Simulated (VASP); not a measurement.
An input for Quantum ESPRESSO's pw.x (written as the equivalent of a VASP run, and not itself run):

```
&CONTROL
  calculation = 'scf'
  pseudo_dir = './pseudo'
  outdir = './out'
  tprnfor = .true.
  tstress = .true.
/
&SYSTEM
  ibrav = 0
  nat = 2
  ntyp = 2
  ecutwfc = 92
  occupations = 'smearing'
  smearing = 'methfessel-paxton'
  degauss = 0.00735
  input_dft = 'pbe'
/
&ELECTRONS
  conv_thr = 7.3e-09
  electron_maxstep = 100
/
ATOMIC_SPECIES
  Cu 63.546 Cu.upf
  Au 196.967 Au.upf
CELL_PARAMETERS angstrom
     2.8379165    0.0000000   -0.0000000
     0.0000000    2.8379165   -0.0000000
    -0.0000000   -0.0000000    3.7207261
ATOMIC_POSITIONS crystal
  Cu   0.0000000 -0.0000000 -0.0067191
  Au   0.5000000  0.5000000  0.5000000
K_POINTS automatic
  12 12 10 0 0 0
```

**Question.** Write the VASP files for the same calculation (PBE).

**Answer.** This is not unique; one that fits is 
### POSCAR
```
CuAu
1
    2.8379164734     0.0000000000    -0.0000000000
    0.0000000000     2.8379164734    -0.0000000000
   -0.0000000000    -0.0000000000     3.7207261260
Cu Au
1 1
Direct
  0.0000000000  -0.0000000000  -0.0067191186
  0.5000000000   0.5000000000   0.5000000000
```

INCAR:
```
! general
SYSTEM  = CuAu
PREC    = Accurate
ENCUT   = 480
LREAL   = F
LASPH   = T

! electronic loop
EDIFF   = 1E-7
NELM    = 100
ALGO    = Normal
LMAXMIX = 6

! smearing
ISMEAR  = 1
SIGMA   = 0.1

! functional
GGA     = PE

! ions
ISIF    = 2

! output
LWAVE   = F
LCHARG  = F
```

**KPOINTS**
```
Automatic mesh
0
Gamma
12 12 10
0 0 0
```

POTCAR, in this order: Cu Au (PBE.64 set). Program: vasp_std.

What does not carry over: the potentials are each code's own (VASP's PAW set, PseudoDojo norm-conserving files in pw.x), so ENCUT and ecutwfc are chosen apart and not converted; conv_thr bounds pw.x's estimated SCF error, while EDIFF bounds the energy change between steps.

The compound is CuAu in the L1_0 structure. This cell was strained or had an atom moved on purpose.
